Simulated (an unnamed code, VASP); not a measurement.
## Cross-check of Sn between VASP and the unnamed code

Aim: how closely do two programs agree when they are given the same cell, functional and k mesh? The cell is taken from a series of runs on this material, whose earlier steps may have relaxed, scaled, displaced or heated it; both programs get it as it stands.

Calculated with the unnamed code; plane waves, with VASP 6.6.1 beside it; LDA.

## 1. The structure

Symmetry: Fd-3m, No. 227, cubic system. The conventional cell has a = 6.473 Å, b = 6.473 Å, c = 6.473 Å, α = 90.00°, β = 90.00°, γ = 90.00°. Nearest to Sn lie 4 Sn at 2.80 Å.

## 2. VASP: zone-centre phonons, LDA

Second derivatives magnify differences that forces hide, and they need a tight electronic threshold.

Lines of VASP's logs that name or quote its potential files are left out.

Contents of INCAR:

```
SYSTEM = Sn
PREC = Accurate
ENCUT = 500
EDIFF = 1E-08
NELM = 120
ISMEAR = 0
SIGMA = 0.02
LREAL = .FALSE.
ALGO = Normal
GGA = CA
NBANDS = 69
LORBIT = 11
LWAVE = .FALSE.
LCHARG = .FALSE.
ISIF = 2
IBRION = 8
LASPH = .TRUE.
GGA_COMPAT = .FALSE.
KPAR = 2
```

Contents of POSCAR:

```
Sn
1.0
    6.4731388815      0.0000000000      0.0000000000
    0.0000000000      6.4731388815      0.0000000000
    0.0000000000      0.0000000000      6.4731388815
Sn
8
Direct
    0.0000000000      0.0000000000      0.0000000000
    0.5000000000      0.5000000000      0.0000000000
    0.5000000000      0.0000000000      0.5000000000
    0.0000000000      0.5000000000      0.5000000000
    0.2500000000      0.2500000000      0.2500000000
    0.7500000000      0.7500000000      0.2500000000
    0.7500000000      0.2500000000      0.7500000000
    0.2500000000      0.7500000000      0.7500000000
```

Contents of KPOINTS:

```
Automatic mesh
0
Gamma
6 6 6
0 0 0
```

The projector-augmented-wave data sets are Sn_d (LDA family, release 64).

Run with:

```console
mpirun -np 2 vasp_std
```

Numbers of over 12 decimals in the logs are rounded to 6 here.

Output:

```text
[banner, memory and clock lines left out]
running    2 mpi-ranks, on    1 nodes
 distrk:  each k-point on    1 cores,    2 groups
 distr:  one band on    1 cores,    1 groups

 POSCAR found type information on POSCAR Sn
 POSCAR found :  1 types and       8 ions
 LDA part: xc-table for (Slater(with rela. corr.)+CA(PZ))
 , standard interpolation
 POSCAR, INCAR and KPOINTS ok, starting setup
 FFT: planning ... GRIDC
 FFT: planning ... GRID_SOFT
 FFT: planning ... GRID
 WAVECAR not read
 entering main loop
       N       E                     dE             d eps       ncg     rms          rms(c)
DAV:   1     0.132284385978E+04    0.13228E+04   -0.52945E+04  2896   0.234E+03
DAV:   2     0.201998829397E+03   -0.11208E+04   -0.10941E+04  2760   0.673E+02
DAV:   3    -0.196753684462E+02   -0.22167E+03   -0.21332E+03  3012   0.236E+02
DAV:   4    -0.357421318361E+02   -0.16067E+02   -0.15853E+02  3163   0.697E+01
DAV:   5    -0.362663354339E+02   -0.52420E+00   -0.52289E+00  3522   0.128E+01    0.690E+00
DAV:   6    -0.359376933308E+02    0.32864E+00   -0.36046E-01  3741   0.320E+00    0.374E+00
DAV:   7    -0.357672934966E+02    0.17040E+00   -0.23899E-01  2954   0.257E+00    0.322E-01
DAV:   8    -0.357694345080E+02   -0.21410E-02   -0.25052E-02  3604   0.847E-01    0.173E-01
DAV:   9    -0.357698034683E+02   -0.36896E-03   -0.10507E-03  3327   0.214E-01    0.511E-02
DAV:  10    -0.357698232432E+02   -0.19775E-04   -0.13447E-04  3215   0.970E-02    0.206E-02
DAV:  11    -0.357698300100E+02   -0.67668E-05   -0.99848E-06  3839   0.151E-02    0.482E-03
DAV:  12    -0.357698299042E+02    0.10577E-06   -0.12556E-06  3138   0.465E-03    0.143E-03
DAV:  13    -0.357698299049E+02   -0.72214E-09   -0.93115E-08  3196   0.209E-03
   1 F= -.35769830E+02 E0= -.35769631E+02  d E =-.397926E-03
 Linear response reoptimize wavefunctions to high precision
DAV:   1    -0.357698299051E+02   -0.14006E-09   -0.40990E-09  1725   0.393E-04
DAV:   2    -0.357698299053E+02   -0.26557E-09   -0.10460E-09  1660   0.235E-04
DAV:   3    -0.357698299055E+02   -0.19463E-09   -0.41680E-10  1644   0.175E-04
 Linear response DOF=           1
 Linear response progress:
  Degree of freedom:   1/  1
       N       E                     dE             d eps       ncg     rms          rms(c)
RMM:   1    -0.221218678945E+00   -0.22122E+00    0.61811E-01  9338   0.590E+00
RMM:   2    -0.227759814420E+00   -0.65411E-02   -0.22674E-02 12272   0.719E-01    0.709E-02
RMM:   3    -0.228024934921E+00   -0.26512E-03   -0.19307E-03 12980   0.200E-01    0.318E-02
RMM:   4    -0.227998333080E+00    0.26602E-04   -0.26127E-04 13063   0.621E-02    0.153E-02
RMM:   5    -0.227995690546E+00    0.26425E-05   -0.31591E-05 12678   0.205E-02    0.409E-03
RMM:   6    -0.227996596732E+00   -0.90619E-06   -0.23802E-05 13285   0.699E-03    0.195E-03
RMM:   7    -0.227993010306E+00    0.35864E-05   -0.57863E-06 12003   0.233E-03    0.235E-04
RMM:   8    -0.227991488737E+00    0.15216E-05   -0.68217E-06 13626   0.103E-03    0.174E-04
RMM:   9    -0.227990361280E+00    0.11275E-05   -0.21701E-06 12173   0.461E-04    0.121E-04
RMM:  10    -0.227989330336E+00    0.10309E-05   -0.12497E-06 12877   0.292E-04    0.181E-05
RMM:  11    -0.227989483902E+00   -0.15357E-06   -0.12217E-06 13144   0.201E-04    0.125E-05
RMM:  12    -0.227989465107E+00    0.18794E-07   -0.68388E-07 13697   0.157E-04    0.534E-06
RMM:  13    -0.227989463095E+00    0.20125E-08   -0.67456E-07 13737   0.148E-04    0.215E-06
RMM:  14    -0.227989451565E+00    0.11530E-07   -0.42335E-07 13910   0.140E-04    0.939E-07
RMM:  15    -0.227989434367E+00    0.17198E-07   -0.25580E-07 14274   0.139E-04    0.267E-07
RMM:  16    -0.227989441573E+00   -0.72061E-08   -0.34273E-07 13550   0.137E-04    0.283E-07
RMM:  17    -0.227989449076E+00   -0.75030E-08   -0.43972E-07 13757   0.137E-04    0.102E-07
RMM:  18    -0.227989459733E+00   -0.10657E-07   -0.49341E-07 13720   0.137E-04    0.806E-08
 first order change of Fermi-energy   0.20347E-05
 force on displaced ion       1 direction 1 :  -8.007  -0.000  -0.000
 Linear response finished
```

From OUTCAR (step 2):

```text
ion  position               nearest neighbor table
   1  0.000  0.000  0.000-   5 2.80   6 2.80   7 2.80   8 2.80
   2  0.500  0.500  0.000-   5 2.80   6 2.80   7 2.80   8 2.80
   3  0.500  0.000  0.500-   5 2.80   6 2.80   7 2.80   8 2.80
   4  0.000  0.500  0.500-   5 2.80   6 2.80   7 2.80   8 2.80
   5  0.250  0.250  0.250-   1 2.80   2 2.80   3 2.80   4 2.80
   6  0.750  0.750  0.250-   1 2.80   2 2.80   3 2.80   4 2.80
   7  0.750  0.250  0.750-   1 2.80   2 2.80   3 2.80   4 2.80
   8  0.250  0.750  0.750-   1 2.80   2 2.80   3 2.80   4 2.80

  LATTYP: Found a simple cubic cell.
 ALAT       =     6.4731388815

 Subroutine GETGRP returns: Found 48 space group operations
 (whereof 24 operations were pure point group operations)

The static configuration has the point symmetry T_d .
 The point group associated with its full space group is O_h .

 Found     20 irreducible k-points:

   k-points           NKPTS =     20   k-points in BZ     NKDIM =     20   number of bands    NBANDS=     69

   dimension x,y,z NGX =    48 NGY =   48 NGZ =   48
   dimension x,y,z NGXF=    96 NGYF=   96 NGZF=   96

   ENCUT  =  500.0 eV  36.75 Ry    6.06 a.u.  11.80 11.80 11.80*2*pi/ulx,y,z

   NELECT =     112.0000    total number of electrons

 k-points in reciprocal lattice and weights: Automatic mesh
   0.00000000  0.00000000  0.00000000       0.005
   0.16666667  0.00000000  0.00000000       0.028
   0.33333333  0.00000000  0.00000000       0.028
   0.50000000  0.00000000  0.00000000       0.014
   0.16666667  0.16666667  0.00000000       0.056
   0.33333333  0.16666667  0.00000000       0.111
   0.50000000  0.16666667  0.00000000       0.056
   0.33333333  0.33333333  0.00000000       0.056
   0.50000000  0.33333333  0.00000000       0.056
[...]
0.50000000  0.50000000  0.33333333       0.028
   0.50000000  0.50000000  0.50000000       0.005

 average (electrostatic) potential at core
       1-101.3235       2-101.3235       3-101.3235       4-101.3235       5-101.3235
       6-101.3235       7-101.3235       8-101.3235

  Total        0.0214022      0.0214022      0.0214022      0.0000000      0.0000000      0.0000000
  in kB        0.1264224      0.1264224      0.1264224      0.0000000      0.0000000      0.0000000
  external PRESSURE =       0.1264224 kB  Pullay stress =       0.0000000 kB

  energy-cutoff  :      500.00
  volume of cell :      271.23
      direct lattice vectors                 reciprocal lattice vectors
     6.473138881  0.000000000  0.000000000     0.154484558  0.000000000  0.000000000
     0.000000000  6.473138881  0.000000000     0.000000000  0.154484558  0.000000000
     0.000000000  0.000000000  6.473138881     0.000000000  0.000000000  0.154484558

 POSITION                                       TOTAL-FORCE (eV/Angst)
 -----------------------------------------------------------------------------------
[...]
4.85485      4.85485      1.61828         0.000000     -0.000000      0.000000
      4.85485      1.61828      4.85485        -0.000000     -0.000000      0.000000
      1.61828      4.85485      4.85485         0.000000     -0.000000      0.000000
 -----------------------------------------------------------------------------------
    total drift:                                0.000000     -0.000000      0.000000

 Eigenvectors and eigenvalues of the dynamical matrix
 ----------------------------------------------------

   1 f  =    5.462258 THz    34.320379 2PiTHz  182.201313 cm-1    22.590074 meV
             X         Y         Z           dx          dy          dz
      0.000000  0.000000  0.000000    -0.355876    0.052970    0.172667
      3.236569  3.236569  0.000000    -0.109903   -0.157700   -0.172667
      3.236569  0.000000  3.236569     0.109903   -0.052970    0.231914
      0.000000  3.236569  3.236569     0.355876    0.157700   -0.231914
      1.618285  1.618285  1.618285    -0.149926    0.262513    0.017652
      4.854854  4.854854  1.618285     0.254656    0.203266   -0.017652
      4.854854  1.618285  4.854854    -0.254656   -0.262513    0.228322
      1.618285  4.854854  4.854854     0.149926   -0.203266   -0.228322

   2 f  =    5.462258 THz    34.320379 2PiTHz  182.201313 cm-1    22.590074 meV
             X         Y         Z           dx          dy          dz
      0.000000  0.000000  0.000000    -0.098809   -0.359719   -0.179476
      3.236569  3.236569  0.000000    -0.252746    0.118799    0.179476
      3.236569  0.000000  3.236569     0.252746    0.359719    0.025171
      0.000000  3.236569  3.236569     0.098809   -0.118799   -0.025171
      1.618285  1.618285  1.618285     0.197613    0.278101    0.162290
      4.854854  4.854854  1.618285     0.043307    0.073454   -0.162290
      4.854854  1.618285  4.854854    -0.043307   -0.278101   -0.316228
      1.618285  4.854854  4.854854    -0.197613   -0.073454    0.316228

   3 f  =    5.462258 THz    34.320379 2PiTHz  182.201313 cm-1    22.590074 meV
             X         Y         Z           dx          dy          dz
      0.000000  0.000000  0.000000     0.234929   -0.008458    0.313726
      3.236569  3.236569  0.000000    -0.204146    0.177108   -0.313726
      3.236569  0.000000  3.236569     0.204146    0.008458    0.152544
      0.000000  3.236569  3.236569    -0.234929   -0.177108   -0.152544
      1.618285  1.618285  1.618285    -0.317460   -0.095982   -0.126755
      4.854854  4.854854  1.618285     0.148810    0.065200    0.126755
      4.854854  1.618285  4.854854    -0.148810    0.095982   -0.312321
      1.618285  4.854854  4.854854     0.317460   -0.065200    0.312321

   4 f  =    5.462258 THz    34.320379 2PiTHz  182.201313 cm-1    22.590074 meV
             X         Y         Z           dx          dy          dz
      0.000000  0.000000  0.000000    -0.062363    0.258328   -0.043992
      3.236569  3.236569  0.000000    -0.328283    0.021197    0.043992
      3.236569  0.000000  3.236569     0.328283   -0.258328   -0.263103
      0.000000  3.236569  3.236569     0.062363   -0.021197    0.263103
      1.618285  1.618285  1.618285     0.013785    0.085767   -0.251525
      4.854854  4.854854  1.618285    -0.293310    0.304878    0.251525
      4.854854  1.618285  4.854854     0.293310   -0.085767   -0.014395
      1.618285  4.854854  4.854854    -0.013785   -0.304878    0.014395

   5 f  =    5.462258 THz    34.320379 2PiTHz  182.201313 cm-1    22.590074 meV
             X         Y         Z           dx          dy          dz
      0.000000  0.000000  0.000000    -0.231852    0.020556    0.108591
      3.236569  3.236569  0.000000     0.155111    0.385806   -0.108591
      3.236569  0.000000  3.236569    -0.155111   -0.020556   -0.105473
      0.000000  3.236569  3.236569     0.231852   -0.385806    0.105473
      1.618285  1.618285  1.618285    -0.204740   -0.068662    0.376106
      4.854854  4.854854  1.618285    -0.201622    0.145403   -0.376106
      4.854854  1.618285  4.854854     0.201622    0.068662    0.010856
      1.618285  4.854854  4.854854     0.204740   -0.145403   -0.010856

   6 f  =    5.462258 THz    34.320379 2PiTHz  182.201313 cm-1    22.590074 meV
             X         Y         Z           dx          dy          dz
      0.000000  0.000000  0.000000    -0.027438   -0.224876    0.275359
      3.236569  3.236569  0.000000     0.023152   -0.174226   -0.275359
      3.236569  0.000000  3.236569    -0.023152    0.224876   -0.303256
      0.000000  3.236569  3.236569     0.027438    0.174226    0.303256
      1.618285  1.618285  1.618285     0.213499   -0.287165    0.050620
      4.854854  4.854854  1.618285     0.185602    0.291451   -0.050620
      4.854854  1.618285  4.854854    -0.185602    0.287165   -0.000030
      1.618285  4.854854  4.854854    -0.213499   -0.291451    0.000030

   7 f  =    5.285210 THz    33.207951 2PiTHz  176.295614 cm-1    21.857861 meV
             X         Y         Z           dx          dy          dz
      0.000000  0.000000  0.000000     0.266977   -0.231587    0.009532
      3.236569  3.236569  0.000000     0.266977   -0.231587    0.009532
      3.236569  0.000000  3.236569     0.266977   -0.231587    0.009532
      0.000000  3.236569  3.236569     0.266977   -0.231587    0.009532
      1.618285  1.618285  1.618285    -0.266977    0.231587   -0.009532
      4.854854  4.854854  1.618285    -0.266977    0.231587   -0.009532
      4.854854  1.618285  4.854854    -0.266977    0.231587   -0.009532
      1.618285  4.854854  4.854854    -0.266977    0.231587   -0.009532

   8 f  =    5.285210 THz    33.207951 2PiTHz  176.295614 cm-1    21.857861 meV
             X         Y         Z           dx          dy          dz
      0.000000  0.000000  0.000000     0.008654   -0.004570   -0.353418
      3.236569  3.236569  0.000000     0.008654   -0.004570   -0.353418
      3.236569  0.000000  3.236569     0.008654   -0.004570   -0.353418
      0.000000  3.236569  3.236569     0.008654   -0.004570   -0.353418
      1.618285  1.618285  1.618285    -0.008654    0.004570    0.353418
      4.854854  4.854854  1.618285    -0.008654    0.004570    0.353418
      4.854854  1.618285  4.854854    -0.008654    0.004570    0.353418
      1.618285  4.854854  4.854854    -0.008654    0.004570    0.353418

   9 f  =    5.285210 THz    33.207951 2PiTHz  176.295614 cm-1    21.857861 meV
             X         Y         Z           dx          dy          dz
      0.000000  0.000000  0.000000    -0.231621   -0.267108   -0.002218
      3.236569  3.236569  0.000000    -0.231621   -0.267108   -0.002218
      3.236569  0.000000  3.236569    -0.231621   -0.267108   -0.002218
      0.000000  3.236569  3.236569    -0.231621   -0.267108   -0.002218
      1.618285  1.618285  1.618285     0.231621    0.267108    0.002218
      4.854854  4.854854  1.618285     0.231621    0.267108    0.002218
      4.854854  1.618285  4.854854     0.231621    0.267108    0.002218
      1.618285  4.854854  4.854854     0.231621    0.267108    0.002218

  10 f  =    4.566353 THz    28.691241 2PiTHz  152.317134 cm-1    18.884909 meV
             X         Y         Z           dx          dy          dz
      0.000000  0.000000  0.000000     0.187397   -0.011542   -0.117449
      3.236569  3.236569  0.000000    -0.187397    0.011542   -0.117449
      3.236569  0.000000  3.236569    -0.187397   -0.011542    0.117449
      0.000000  3.236569  3.236569     0.187397    0.011542    0.117449
      1.618285  1.618285  1.618285    -0.199231   -0.398713   -0.047854
      4.854854  4.854854  1.618285     0.199231    0.398713   -0.047854
      4.854854  1.618285  4.854854     0.199231   -0.398713    0.047854
      1.618285  4.854854  4.854854    -0.199231    0.398713    0.047854

  11 f  =    4.566353 THz    28.691241 2PiTHz  152.317134 cm-1    18.884909 meV
             X         Y         Z           dx          dy          dz
      0.000000  0.000000  0.000000     0.061718   -0.019043    0.391643
      3.236569  3.236569  0.000000    -0.061718    0.019043    0.391643
      3.236569  0.000000  3.236569    -0.061718   -0.019043   -0.391643
      0.000000  3.236569  3.236569     0.061718    0.019043   -0.391643
    [... 145 further lines ...]
      4.854854  1.618285  4.854854    -0.240430    0.252482   -0.058708
      1.618285  4.854854  4.854854    -0.240430    0.252482   -0.058708

 ELASTIC MODULI CONTR FROM IONIC RELAXATION (kBar)
 Direction    XX          YY          ZZ          XY          YZ          ZX
 --------------------------------------------------------------------------------
 XX          -0.0000     -0.0000     -0.0000     -0.0000     -0.0000     -0.0000
 YY          -0.0000     -0.0000     -0.0000     -0.0000      0.0000     -0.0000
 ZZ          -0.0000     -0.0000     -0.0000     -0.0000      0.0000     -0.0000
 XY          -0.0000     -0.0000     -0.0000   -268.8808     -0.0000      0.0000
 YZ          -0.0000      0.0000      0.0000     -0.0000   -268.8808     -0.0000
 ZX          -0.0000     -0.0000     -0.0000      0.0000     -0.0000   -268.8808
 --------------------------------------------------------------------------------
```

Energies printed during the response cycles are not total energies of the cell.

(Continued in part 2 of 2.)

[Lines on the potential files, build, host, timing and source positions are cut from VASP's logs without a mark.]

[Logs are printed without paths, hosts, clocks, repeated set-up lines and the standing remarks that a program may print on its own settings, such as how far it seeks lower states.]

[Hosts, paths, dates, database ids (printed as entryN), source tags and the programs' standing remarks are cut or masked in the printed files.]

[VASP runs that did not converge can be left out without a line of their own.]
